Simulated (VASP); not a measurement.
# Th4H7 (a cell with a defect) in VASP: further runs

The runs below take Th4H7 (a cell with a defect) through single point, with PBE.

Program: VASP 6.6.1. These are calculated values, not measurements. Logs are shortened: lines on timing, memory, paths and dates and some standing lists are left out, and cuts for length are marked.

**1. The cell of the first run**

The cell holds a defect, 11 atoms: a = 5.750 Å, b = 5.750 Å, c = 6.379 Å, α = 116.79°, β = 116.79°, γ = 90.00°.

**2. Single point, PBE (H vacancy; atom 9 moved 0.375 of the way to it and -0.700 Å across, host rigid)**

Contents of INCAR:

```
SYSTEM = Th4H7
PREC     = Accurate       ! precision mode
ENCUT    = 520            ! plane-wave cutoff, eV
EDIFF    = 1E-6           ! SCF threshold, eV
ISMEAR   = 0              ! smearing method
SIGMA    = 0.15           ! smearing width, eV
LREAL    = .FALSE.        ! projectors in reciprocal space
LASPH    = .TRUE.         ! aspherical terms in the spheres
NELM     = 100            ! most SCF steps
ALGO     = Fast           ! electronic algorithm
ISIF     = 2              ! what is computed and relaxed
LWAVE    = .FALSE.        ! write WAVECAR
LCHARG   = .FALSE.        ! write CHGCAR
GGA      = PE             ! functional
NBANDS   = 38             ! bands
```

Contents of KPOINTS:

```
regular mesh
0
G
  6 6 6
  0 0 0
```

Contents of POSCAR:

```
Th4H7
1.0
    4.0656074621      4.0656074621      0.0000000000
    4.0656074621     -4.0656074621      0.0000000000
   -4.0656074621      0.0000000000     -4.9157668018
Th H
4 7
Direct
    0.5000000000      0.5000000000      0.0000000000
    0.2500000000      0.7500000000      0.5000000000
    0.0000000000      0.0000000000      0.0000000000
    0.7500000000      0.2500000000      0.5000000000
    0.1250000000      0.6250000000      0.7500000000
    0.8750000000      0.8750000000      0.2500000000
    0.6250000000      0.1250000000      0.7500000000
    0.3750000000      0.8750000000      0.2500000000
    0.1326620037      0.3048379963      0.9375000000
    0.8750000000      0.3750000000      0.2500000000
    0.6250000000      0.6250000000      0.7500000000
```

Potentials or basis: VASP PAW PBE potentials, release 64 (Th, H).

Started as:

```
$ cat potpaw_PBE.64/Th/POTCAR potpaw_PBE.64/H/POTCAR > POTCAR
$ mpirun -np 1 vasp_std > vasp.out
```

OUTCAR:

```text
SYSTEM = Th4H7
   PREC = Accurate
   ENCUT = 520
   EDIFF = 1E-6
   ISMEAR = 0
   LREAL = .FALSE.
   LASPH = .TRUE.
   NELM = 100
   ISIF = 2
   GGA = PE

 ion  position               nearest neighbor table
   1  0.500  0.500  0.000-   9 2.17   4 3.78   2 3.78   2 3.78   4 3.78   2 3.78   4 3.78   4 3.78
                             2 3.78
   2  0.250  0.750  0.500-   3 3.78   1 3.78   3 3.78   1 3.78   1 3.78   3 3.78   1 3.78   3 3.78

   3  0.000  0.000  0.000-   9 2.17   2 3.78   4 3.78   4 3.78   2 3.78   2 3.78   4 3.78   4 3.78
                             2 3.78
   4  0.750  0.250  0.500-   1 3.78   3 3.78   1 3.78   3 3.78   1 3.78   3 3.78   1 3.78   3 3.78

   5  0.125  0.625  0.750-
   6  0.875  0.875  0.250-
   7  0.625  0.125  0.750-
   8  0.375  0.875  0.250-
   9  0.133  0.305  0.938-   1 2.17   3 2.17
  10  0.875  0.375  0.250-
  11  0.625  0.625  0.750-

  LATTYP: Found a body centered tetragonal cell.
 ALAT       =     5.7496372122
 C/A-ratio  =     1.7099398172

  Lattice vectors:

 A1 = (   0.0000000000,   4.0656074621,   4.9157668018)
 A2 = (   0.0000000000,  -4.0656074621,   4.9157668018)
 A3 = (   4.0656074621,   0.0000000000,  -4.9157668018)

Analysis of symmetry for initial positions (statically):
=====================================================================
 Subroutine PRICEL returns:
 Original cell was already a primitive cell.

 Routine SETGRP: Setting up the symmetry group for a
 body centered tetragonal supercell.

 Subroutine GETGRP returns: Found  2 space group operations
 (whereof  1 operations were pure point group operations)
 out of a pool of 16 trial point group operations.

The static configuration has the point symmetry C_1 .
 The point group associated with its full space group is C_1h.

Analysis of symmetry for dynamics (positions and initial velocities):
=====================================================================
 Subroutine PRICEL returns:
 Original cell was already a primitive cell.

 Routine SETGRP: Setting up the symmetry group for a
 body centered tetragonal supercell.

 Subroutine GETGRP returns: Found  2 space group operations
 (whereof  1 operations were pure point group operations)
 out of a pool of 16 trial point group operations.

The dynamic configuration has the point symmetry C_1 .
[... 126 lines left out ...]
   POTIM  = 0.5000    time-step for ionic-motion
   TEBEG  =    0.0;   TEEND  =   0.0 temperature during run
   PSTRESS=    0.0 pullay stress
   NELECT =      55.0000    total number of electrons
   NUPDOWN=      -1.0000    fix difference up-down
   EMIN   =  10.00;   EMAX   =-10.00  energy-range for DOS
   EFERMI =   0.00;   METHOD = LEGACY
   ISMEAR =     0;   SIGMA  =   0.15  broadening in eV -4-tet -1-fermi 0-gaus
   EFERMI_NEDOS =   21; number of points for ismear=-14 and -15
   IALGO  =     68    algorithm
   IMIX   =      4    mixing-type and parameters
     AMIX     =   0.40;   BMIX     =  1.00
     AMIX_MAG =   1.60;   BMIX_MAG =  1.00
  volume/ion in A,a.u.               =      14.77        99.70
  Fermi-wavevector in a.u.,A,eV,Ry     =   1.140876  2.155943 17.709308  1.301597
  Thomas-Fermi vector in A             =   2.277577
   LORBIT       =      0    0 simple, 1 ext, 2 COOP (PROOUT), +10 PAW based schemes
   GGA     = PE    functional components
   LHFCALC =     F    Hartree Fock is set to
   AEXX    =    0.0000 exact exchange contribution
   IVDW    =     0    specifies the selected vdW correction
   LEPSILON=     F    determine dielectric tensor
   LRPA    =     F    only Hartree local field effects (RPA)
 non-spin polarized calculation
 RMM-DIIS sequential band-by-band and
 Gauss-broadening in eV      SIGMA  =   0.15
  energy-cutoff  :      520.00
  volume of cell :      162.51
 maximum number of plane-waves:      4391
 NGX is ok and might be reduce to    48
   NGX = 21   NGY = 21   NGZ = 23

 number of electron      54.9999995 magnetization

 Free energy of the ion-electron system (eV)
  ---------------------------------------------------
  ext. energy  EPLUGINS =         0.00000000
  ---------------------------------------------------
  free energy    TOTEN  =       -57.89317212 eV

  energy without entropy =      -57.83772179  energy(sigma->0) =      -57.86544696

 E-fermi :   6.4185     XC(G=0): -10.4173

 val. band max:        6.4181710658   @ k =  -0.1667   0.1667   0.0000
 cond. band min:       6.4216221613   @ k =   0.3333  -0.3333   0.5000
 fundamental gap:      0.0034510955
 Fermi energy:         6.4184641020

 k-point     1 :       0.0000    0.0000    0.0000
  band No.  band energies     occupation
      1     -33.5683      2.00000
      2     -33.4939      2.00000
      3     -33.3206      2.00000
      4     -33.3139      2.00000
      5     -12.0990      2.00000
      6     -11.8583      2.00000
[... 973 lines left out ...]
     37       7.9097      0.00000
     38       7.9822      0.00000

 [... further k-points ...]

------------------------ aborting loop because EDIFF is reached ----------------------------------------

  FORCE on cell =-STRESS in cart. coord.  units (eV):
  Direction    XX          YY          ZZ          XY          YZ          ZX
  --------------------------------------------------------------------------------------
  -------------------------------------------------------------------------------------
  Total        1.5812922     -0.7539709     -1.6277647      0.0000000      0.0050085      0.0000000
  in kB       15.5901594     -7.4334940    -16.0483371      0.0000000      0.0493797      0.0000000
  external PRESSURE =      -2.6305573 kB  Pullay stress =       0.0000000 kB

 VOLUME and BASIS-vectors are now :
 -----------------------------------------------------------------------------
  energy-cutoff  :      520.00
  volume of cell :      162.51
      direct lattice vectors                 reciprocal lattice vectors
     4.065607462  4.065607462  0.000000000     0.122982852  0.122982852 -0.101713531
     4.065607462 -4.065607462  0.000000000     0.122982852 -0.122982852 -0.101713531
    -4.065607462  0.000000000 -4.915766802     0.000000000  0.000000000 -0.203427062

 POSITION                                       TOTAL-FORCE (eV/Angst)
 -----------------------------------------------------------------------------------
      4.06561      0.00000      0.00000        -0.027722     -0.042441     -0.079787
      2.03280     -2.03280     -2.45788         0.000000      0.290149     -0.030996
      0.00000      0.00000      0.00000         0.027722     -0.042441     -0.079787
      2.03280      2.03280     -2.45788         0.000000      0.135981     -0.222163
      0.00000     -2.03280     -3.68683        -0.009327      0.010677      0.008943
      6.09841      0.00000     -1.22894         0.000000      0.083311     -0.030186
      0.00000      2.03280     -3.68683         0.009327      0.010677      0.008943
      4.06561     -2.03280     -1.22894        -0.032204      0.005513      0.007924
     -2.03280     -0.70000     -4.60853        -0.000000     -0.505289      0.381195
      4.06561      2.03280     -1.22894         0.032204      0.005513      0.007924
      2.03280      0.00000     -3.68683        -0.000000      0.048351      0.027991
 -----------------------------------------------------------------------------------
    total drift:                                0.000000     -0.000820      0.000300

  FREE ENERGIE OF THE ION-ELECTRON SYSTEM (eV)
  ---------------------------------------------------
  free  energy   TOTEN  =       -57.8931721181 eV

  energy  without entropy=      -57.8377217924  energy(sigma->0) =      -57.86544696
```

It took 27 min on 1 thread of Intel Xeon 6975P-C (Granite Rapids), shared host; peak memory 0.58 GiB.

What came out:

| Item | Value |
| --- | --- |
| Free energy | -57.8932 eV |
| Pressure | -0.3 GPa |
| Largest force | 0.633 eV/Å |
| Band gap on the k mesh | none (metal or under the smearing width) |

Forces on the atoms (eV/Å):
```
Th  -0.028 -0.042 -0.080
Th   0.000  0.290 -0.031
Th   0.028 -0.042 -0.080
Th   0.000  0.136 -0.222
H   -0.009  0.011  0.009
H    0.000  0.083 -0.030
H    0.009  0.011  0.009
H   -0.032  0.006  0.008
H    0.000 -0.505  0.381
H    0.032  0.006  0.008
H    0.000  0.048  0.028
```

Caveat: spin-orbit coupling is left out, which moves the levels of the heavy elements.

**3. Single point, PBE (H vacancy; atom 9 moved 0.500 of the way to it and +0.000 Å across, host rigid)**

Contents of INCAR:

```
SYSTEM = Th4H7
PREC = Accurate
ENCUT = 520
EDIFF = 1E-6
ISMEAR = 0
SIGMA = 0.15
LREAL = .False.
LASPH = .True.
NELM = 100
ALGO = Fast
ISIF = 2
LWAVE = .False.
LCHARG = .False.
GGA = PE
NBANDS = 38
```

Contents of KPOINTS:

```
regular mesh
0
Gamma
  6 6 6
  0 0 0
```

Changes to POSCAR since step 2:

```diff
@@ -16,3 +16,3 @@
     0.3750000000      0.8750000000      0.2500000000
-    0.1326620037      0.3048379963      0.9375000000
+    0.2500000000      0.2500000000      1.0000000000
     0.8750000000      0.3750000000      0.2500000000
```

Potentials or basis: VASP PAW PBE potentials, release 64 (Th, H).

Started as:

```
$ cat potpaw_PBE.64/Th/POTCAR potpaw_PBE.64/H/POTCAR > POTCAR
$ mpirun -np 1 vasp_std > vasp.out
```

Wall time 11 min (1 thread of Intel Xeon 6975P-C (Granite Rapids), shared host); peak memory 0.48 GiB.

Results (log left out):

- Free energy: -57.4642 eV
- Pressure: 0.6 GPa
- Largest force: 0.657 eV/Å
- Band gap on the k mesh: none (metal or under the smearing width)

Forces on the atoms (eV/Å):
```
Th   0.657  0.000  0.000
Th   0.000  0.000  0.000
Th  -0.657  0.000  0.000
Th   0.000  0.000  0.000
H    0.000  0.000  0.012
H    0.000  0.000 -0.053
H    0.000  0.000  0.012
H    0.000  0.000 -0.012
H    0.000  0.000  0.000
H    0.000  0.000 -0.012
H    0.000  0.000  0.053
```

Stress tensor (GPa, compression positive):
```
 4.92  0.00  0.00
 0.00 -1.77  0.00
 0.00  0.00 -1.25
```

Levels at points of the mesh, in eV from the Fermi level:
```
           k point  band 26  band 27  band 28  band 29  band 30  band 31
(0.00, 0.00, 0.00)    -0.94     0.20     0.22     0.42     0.68     0.77
(0.50, 0.00, 0.00)    -0.99    -0.73    -0.67     0.62     0.80     0.84
(0.50, 0.50, 0.00)    -0.75    -0.43    -0.28     0.65     0.78     0.79
(0.50, 0.50, 0.50)    -0.44    -0.22    -0.10     0.65     0.69     0.69
(0.00, 0.00, 0.50)    -1.74     0.35     0.43     0.67     0.70     0.86
```

Caveat: spin-orbit coupling is left out, which moves the levels of the heavy elements.
